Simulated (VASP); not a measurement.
Level of theory: r2SCAN meta-GGA, VASP's PBE PAW potentials (set 64) (plane waves; VASP).

VASP ran on this input.

INCAR:
```
SYSTEM  =  Co
PREC  =  Accurate; ENCUT  =  400; LREAL  =  .FALSE.
LASPH  =  .TRUE.
EDIFF  =  1E-6; NELM  =  100; ALGO  =  Normal
LMAXMIX  =  4; LMIXTAU  =  .TRUE.
ISMEAR  =  1; SIGMA  =  0.1
METAGGA  =  R2SCAN
ISPIN  =  2
IBRION  =  2; NSW  =  60; ISIF  =  3
EDIFFG  =  -0.01
LWAVE  =  .FALSE.; LCHARG  =  .FALSE.; LORBIT  =  10
```

### KPOINTS
```
Regular mesh
0
gamma
15 15 8
```

File POSCAR:
```
Co
1
    2.4873600000     0.0000000000     0.0000000000
   -1.2436800000     2.1541170000     0.0000000000
    0.0000000000     0.0000000000     4.0632900000
Co
2
Direct
  0.6666670000   0.3333330000   0.2598600000
  0.3333330000   0.6666670000   0.7401400000
```

POTCAR, in this order: Co (PBE.64 set). Program: vasp_std. The INCAR's line for the spin-polarised start is left out here.

The run wrote:

OUTCAR:
```
 ion  position               nearest neighbor table
   1  0.667  0.333  0.260-   2 2.42   2 2.42   2 2.42   2 2.55   2 2.55   2 2.55
   2  0.333  0.667  0.740-   1 2.42   1 2.42   1 2.42   1 2.55   1 2.55   1 2.55
  LATTYP: Found a hexagonal cell.
 ALAT       =     2.4873600000
 C/A-ratio  =     1.6335753570
 Subroutine PRICEL returns:
 Original cell was already a primitive cell.
 Subroutine GETGRP returns: Found 12 space group operations
The static configuration has the point symmetry D_3d.
The dynamic configuration has the point symmetry D_3d.
The overall configuration has the point symmetry D_3d.
 Subroutine INISYM returns: Found 12 space group operations
 Subroutine IBZKPT returns following result:
 Found    192 irreducible k-points:

 Following reciprocal coordinates:
            Coordinates               Weight
  0.000000  0.000000  0.000000      1.000000
  0.066667 -0.000000  0.000000      6.000000
  0.133333 -0.000000  0.000000      6.000000
  0.200000 -0.000000  0.000000      6.000000
  0.266667 -0.000000  0.000000      6.000000
  0.333333 -0.000000  0.000000      6.000000
  0.400000 -0.000000  0.000000      6.000000
  0.466667 -0.000000  0.000000      6.000000
  0.066667  0.066667  0.000000      6.000000
  0.133333  0.066667  0.000000     12.000000
  0.200000  0.066667  0.000000     12.000000
  0.266667  0.066667  0.000000     12.000000
  0.333333  0.066667  0.000000     12.000000
  0.400000  0.066667  0.000000     12.000000
  0.466667  0.066667  0.000000      6.000000
  0.133333  0.133333  0.000000      6.000000
  0.200000  0.133333  0.000000     12.000000
  0.266667  0.133333  0.000000     12.000000
  0.333333  0.133333  0.000000     12.000000
  0.400000  0.133333  0.000000     12.000000
  0.200000  0.200000  0.000000      6.000000
  0.266667  0.200000  0.000000     12.000000
  0.333333  0.200000  0.000000     12.000000
  0.400000  0.200000  0.000000      6.000000
  0.266667  0.266667  0.000000      6.000000
  0.333333  0.266667  0.000000     12.000000
  0.333333  0.333333  0.000000      2.000000
  0.000000  0.000000  0.125000      2.000000
  0.066667 -0.000000  0.125000      6.000000
  0.000000  0.066667  0.125000      6.000000
  0.133333 -0.000000  0.125000      6.000000
  0.000000  0.133333  0.125000      6.000000
  0.200000 -0.000000  0.125000      6.000000
  0.000000  0.200000  0.125000      6.000000
  0.266667 -0.000000  0.125000      6.000000
  0.000000  0.266667  0.125000      6.000000
  0.333333 -0.000000  0.125000      6.000000
  0.000000  0.333333  0.125000      6.000000
  0.400000 -0.000000  0.125000      6.000000
  0.000000  0.400000  0.125000      6.000000
   k-points           NKPTS =    192   k-points in BZ     NKDIM =    192   number of bands    NBANDS=     15
   number of dos      NEDOS =    301   number of ions     NIONS =      2
   total plane-waves  NPLWV =   7168
   dimension x,y,z NGX =    16 NGY =   16 NGZ =   28
   dimension x,y,z NGXF=    32 NGYF=   32 NGZF=   56
   ions per type =               2
   PREC   = accura    normal or accurate (medium, high low for compatibility)
   ISTART =      0    job   : 0-new  1-cont  2-samecut
   ICHARG =      2    charge: 1-file 2-atom 10-const
   ISPIN  =      2    spin polarized calculation?
   LNONCOLLINEAR =      F non collinear calculations
   LSORBIT =      F    spin-orbit coupling
   INIWAV =      1    electr: 0-lowe 1-rand  2-diag
   ENCUT  =  400.0 eV  29.40 Ry    5.42 a.u.   4.06  4.06  6.63*2*pi/ulx,y,z
   NELM   =    100;   NELMIN=  2; NELMDL= -5     # of ELM steps
   EDIFF  = 0.1E-05   stopping-criterion for ELM
   LREAL  =      F    real-space projection
...
```

File OSZICAR:
```
       N       E                     dE             d eps       ncg     rms          rms(c)
DAV:   1     0.576778344538E+02    0.57678E+02   -0.72836E+03 11816   0.136E+03
DAV:   2    -0.294391877943E+02   -0.87117E+02   -0.80752E+02 11541   0.244E+02
DAV:   3    -0.314902719276E+02   -0.20511E+01   -0.20118E+01 14012   0.528E+01
DAV:   4    -0.315261740985E+02   -0.35902E-01   -0.35896E-01 17046   0.512E+00
DAV:   5    -0.315263659857E+02   -0.19189E-03   -0.19189E-03 14415   0.398E-01    0.176E+01
DAV:   6    -0.272396147297E+02    0.42868E+01   -0.24437E+01 12780   0.103E+02    0.107E+01
DAV:   7    -0.263956517948E+02    0.84396E+00   -0.29256E+00 13655   0.339E+01    0.526E+00
DAV:   8    -0.264205576153E+02   -0.24906E-01   -0.91581E-02 16158   0.314E+00    0.214E+00
DAV:   9    -0.264069696106E+02    0.13588E-01   -0.21948E-02 15195   0.224E+00    0.823E-01
DAV:  10    -0.264056784597E+02    0.12912E-02   -0.24786E-02 14669   0.289E+00    0.355E-01
DAV:  11    -0.264058231494E+02   -0.14469E-03   -0.24821E-03 13950   0.848E-01    0.210E-01
DAV:  12    -0.264058862331E+02   -0.63084E-04   -0.16390E-04 15193   0.206E-01    0.111E-01
DAV:  13    -0.264061537069E+02   -0.26747E-03   -0.43290E-04 16062   0.309E-01    0.507E-02
DAV:  14    -0.264062078412E+02   -0.54134E-04   -0.13974E-04 16178   0.180E-01    0.190E-02
DAV:  15    -0.264062153605E+02   -0.75193E-05   -0.35826E-05 16738   0.919E-02    0.225E-02
DAV:  16    -0.264062128361E+02    0.25244E-05   -0.74422E-06 15085   0.406E-02    0.834E-03
DAV:  17    -0.264062127272E+02    0.10886E-06   -0.80522E-07  7218   0.145E-02
   1 F= -.26406213E+02 E0= -.26406083E+02  d E =-.264062E+02  mag=     3.5263
       N       E                     dE             d eps       ncg     rms          rms(c)
DAV:   1    -0.268007342820E+02   -0.39452E+00   -0.50672E+00 11520   0.402E+01    0.524E+00
DAV:   2    -0.264505114693E+02    0.35022E+00   -0.15594E+00 13263   0.271E+01    0.374E+00
DAV:   3    -0.264173128780E+02    0.33199E-01   -0.13299E-01 13928   0.760E+00    0.156E+00
DAV:   4    -0.264137254324E+02    0.35874E-02   -0.58029E-03 16679   0.113E+00    0.529E-01
DAV:   5    -0.264112659220E+02    0.24595E-02   -0.17235E-03 15843   0.684E-01    0.248E-01
DAV:   6    -0.264114700934E+02   -0.20417E-03   -0.11309E-03 15435   0.520E-01    0.936E-02
DAV:   7    -0.264115474717E+02   -0.77378E-04   -0.95158E-05 14663   0.136E-01    0.374E-02
DAV:   8    -0.264115606008E+02   -0.13129E-04   -0.18644E-05 15048   0.513E-02    0.135E-02
DAV:   9    -0.264115664296E+02   -0.58287E-05   -0.11290E-05 12408   0.498E-02    0.887E-03
DAV:  10    -0.264115691153E+02   -0.26857E-05   -0.25795E-06  9532   0.219E-02    0.408E-03
DAV:  11    -0.264115705486E+02   -0.14333E-05   -0.23528E-06  7581   0.200E-02    0.115E-03
DAV:  12    -0.264115710600E+02   -0.51138E-06   -0.37807E-07  6487   0.714E-03
   2 F= -.26411571E+02 E0= -.26411846E+02  d E =-.535833E-02  mag=     3.3757
       N       E                     dE             d eps       ncg     rms          rms(c)
DAV:   1    -0.264727452895E+02   -0.61175E-01   -0.77040E-01 11527   0.161E+01    0.197E+00
DAV:   2    -0.264225596079E+02    0.50186E-01   -0.23848E-01 13319   0.104E+01    0.143E+00
DAV:   3    -0.264162625147E+02    0.62971E-02   -0.20597E-02 13907   0.301E+00    0.570E-01
DAV:   4    -0.264155488366E+02    0.71368E-03   -0.82850E-04 15446   0.420E-01    0.193E-01
DAV:   5    -0.264150557417E+02    0.49309E-03   -0.37746E-04 15573   0.314E-01    0.713E-02
DAV:   6    -0.264150944608E+02   -0.38719E-04   -0.46156E-05 12844   0.890E-02    0.406E-02
DAV:   7    -0.264151359183E+02   -0.41458E-04   -0.48664E-05 15197   0.116E-01    0.115E-02
DAV:   8    -0.264151382530E+02   -0.23347E-05   -0.37040E-06 11154   0.214E-02    0.606E-03
DAV:   9    -0.264151396440E+02   -0.13909E-05   -0.82490E-07  6720   0.125E-02    0.309E-03
DAV:  10    -0.264151402219E+02   -0.57792E-06   -0.55810E-07  6348   0.949E-03
   3 F= -.26415140E+02 E0= -.26415169E+02  d E =-.892749E-02  mag=     3.4198
       N       E                     dE             d eps       ncg     rms          rms(c)
DAV:   1    -0.264122059271E+02    0.29337E-02   -0.69531E-01 11716   0.596E+00    0.420E-01
DAV:   2    -0.264165180953E+02   -0.43122E-02   -0.14894E-02 14724   0.149E+00    0.211E-01
DAV:   3    -0.264169996719E+02   -0.48158E-03   -0.84654E-04 14092   0.293E-01    0.724E-02
DAV:   4    -0.264170138901E+02   -0.14218E-04   -0.95803E-05 14891   0.128E-01    0.444E-02
DAV:   5    -0.264170175668E+02   -0.36766E-05   -0.55925E-05 17091   0.934E-02    0.194E-02
DAV:   6    -0.264170241794E+02   -0.66127E-05   -0.57817E-06 14445   0.276E-02    0.117E-02
DAV:   7    -0.264170272417E+02   -0.30622E-05   -0.47225E-06  9683   0.307E-02    0.606E-03
DAV:   8    -0.264170288112E+02   -0.15696E-05   -0.30625E-06  8704   0.249E-02    0.302E-03
DAV:   9    -0.264170293797E+02   -0.56842E-06   -0.21458E-06  7043   0.196E-02
   4 F= -.26417029E+02 E0= -.26417138E+02  d E =-.188916E-02  mag=     3.3992
       N       E                     dE             d eps       ncg     rms          rms(c)
DAV:   1    -0.264168861783E+02    0.14263E-03   -0.26234E-02 11751   0.116E+00    0.810E-02
DAV:   2    -0.264170508655E+02   -0.16469E-03   -0.55640E-04 14677   0.288E-01    0.405E-02
DAV:   3    -0.264170662999E+02   -0.15434E-04   -0.32528E-05 14068   0.569E-02    0.142E-02
DAV:   4    -0.264170679182E+02   -0.16183E-05   -0.44158E-06 13070   0.292E-02    0.891E-03
DAV:   5    -0.264170668559E+02    0.10623E-05   -0.29075E-06  9038   0.229E-02    0.437E-03
DAV:   6    -0.264170677622E+02   -0.90629E-06   -0.62525E-07  6182   0.901E-03
   5 F= -.26417068E+02 E0= -.26417183E+02  d E =-.192754E-02  mag=     3.3954
       N       E                     dE             d eps       ncg     rms          rms(c)
DAV:   1    -0.264170653256E+02    0.15303E-05   -0.39992E-04 11772   0.143E-01    0.101E-02
DAV:   2    -0.264170674816E+02   -0.21560E-05   -0.84416E-06 14251   0.355E-02    0.498E-03
DAV:   3    -0.264170682699E+02   -0.78828E-06   -0.41182E-07  6397   0.684E-03
   6 F= -.26417068E+02 E0= -.26417183E+02  d E =-.192805E-02  mag=     3.3956
       N       E                     dE             d eps       ncg     rms          rms(c)
DAV:   1    -0.264174494763E+02   -0.38199E-03   -0.97505E-03 12990   0.124E+00    0.150E-01
DAV:   2    -0.264171394485E+02    0.31003E-03   -0.11406E-03 14173   0.708E-01    0.100E-01
DAV:   3    -0.264171126236E+02    0.26825E-04   -0.11408E-04 14439   0.209E-01    0.524E-02
DAV:   4    -0.264171068749E+02    0.57487E-05   -0.85445E-06 13322   0.408E-02    0.167E-02
DAV:   5    -0.264171022421E+02    0.46328E-05   -0.41031E-06 13498   0.283E-02    0.542E-03
DAV:   6    -0.264171026407E+02   -0.39860E-06   -0.11447E-06  6358   0.152E-02
   7 F= -.26417103E+02 E0= -.26417213E+02  d E =-.343708E-04  mag=     3.3932
```

File OUTCAR:
```
------------------------ aborting loop because EDIFF is reached ----------------------------------------
  FORCE on cell =-STRESS in cart. coord.  units (eV):
  Direction    XX          YY          ZZ          XY          YZ          ZX
  --------------------------------------------------------------------------------------
  Total        0.0131296      0.0131296      0.0113377      0.0000000     -0.0000000      0.0000000
  in kB        0.9940616      0.9940617      0.8583929      0.0000000     -0.0000000      0.0000000
  external PRESSURE =       0.9488387 kB  Pullay stress =       0.0000000 kB
  volume of cell :       21.16
      direct lattice vectors                 reciprocal lattice vectors
     2.463595587  0.000000000  0.000000000     0.405910778  0.234352691 -0.000000000
    -1.231797793  2.133536413  0.000000000     0.000000000  0.468705382 -0.000000000
     0.000000000  0.000000000  4.026052716     0.000000000 -0.000000000  0.248382242
 POSITION                                       TOTAL-FORCE (eV/Angst)
 -----------------------------------------------------------------------------------
      1.23180      0.71118      1.02994         0.000000     -0.000000     -0.002460
     -0.00000      1.42236      2.99612        -0.000000      0.000000      0.002460
 -----------------------------------------------------------------------------------
    total drift:                               -0.000000      0.000000      0.000000
  FREE ENERGIE OF THE ION-ELECTRON SYSTEM (eV)
  ---------------------------------------------------
  free  energy   TOTEN  =       -26.4171026407 eV

  energy  without entropy=      -26.4174328110  energy(sigma->0) =      -26.41721270

 total charge

# of ion       s       p       d       tot
------------------------------------------
    1        0.520   0.582   7.245   8.347
    2        0.520   0.582   7.245   8.347
--------------------------------------------------
tot          1.040   1.164  14.490  16.694

 magnetization (x)

# of ion       s       p       d       tot
------------------------------------------
    1       -0.015  -0.093   1.865   1.758
    2       -0.015  -0.093   1.865   1.758
--------------------------------------------------
tot         -0.029  -0.185   3.731   3.516

 reached required accuracy - stopping structural energy minimisation
```
(Selected blocks of OUTCAR.)

### CONTCAR
```
Co
   1.00000000000000
     2.4635955865245185    0.0000000000000000    0.0000000000000000
    -1.2317977932622592    2.1335364127422860    0.0000000000000000
     0.0000000000000000    0.0000000000000000    4.0260527159931101
  Co
     2
Direct
     0.6666669999999968    0.3333330000000032    0.2558178471536829
     0.3333330000000032    0.6666669999999968    0.7441821528463171
```

Energy and stress use the plane-wave basis of the starting cell. The run has a spin-polarised start.

The structure comes from a computed database's Co entry (P-3m1); how it stands against other phases isn't given here. This run relaxes it. Symmetry was kept, so distortions that lower it aren't found.
